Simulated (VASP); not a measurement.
Consider the following.

```yaml
crystal:
  lattice:
    - [1.80664, 1.04306, 5.03379]
    - [-1.80664, 1.04306, 5.03379]
    - [0.00000, -2.08613, 5.03379]
  atoms:
    - { symbol: Na, position: [0.49473, 0.49473, 0.49473] }
    - { symbol: C, position: [0.99920, 0.99920, 0.99920] }
    - { symbol: N, position: [0.07817, 0.07817, 0.07817] }
    - { symbol: O, position: [0.91790, 0.91790, 0.91790] }
```

Computed with PBEsol GGA, VASP's PBE PAW potentials (set 64) (plane waves; VASP). Run with 520 eV cut-off, 8×8×8 Γ-centred mesh, tetrahedra with Blöchl corrections, potentials Na_pv C N O.

**Question.** Tabulate the total density of states (states/eV per cell) against energy (eV; zero at the valence-band maximum or, without a gap, the Fermi level).

**Answer.** 
```
E (eV) | DOS (states/eV)
    -9.94 |  0.00
    -9.22 |  0.00
    -8.50 |  0.00
    -7.78 |  0.00
    -6.94 |  0.00
    -6.22 | ############## 2.74
    -5.50 |  0.00
    -4.78 | ############################# 5.58
    -4.06 | ########################### 5.11
    -3.22 | ############## 2.67
    -2.50 |  0.00
    -1.78 |  0.00
    -1.06 | ############ 2.25
    -0.34 | ############################## 5.68
     0.38 |  0.00
     1.10 |  0.00
     1.94 |  0.00
     2.66 |  0.00
     3.38 |  0.00
     4.10 |  0.00
     4.82 | # 0.16
     5.66 | ## 0.37
     6.38 | ################# 3.16
     7.10 | ############### 2.92
     7.82 | ################ 2.94
```
Within 2 eV below the valence-band maximum the largest weight inside VASP's projection spheres is N p, then O p.

The structure comes from a computed database's NaCNO entry (R3m); how it stands against other phases isn't given here. It was relaxed first.
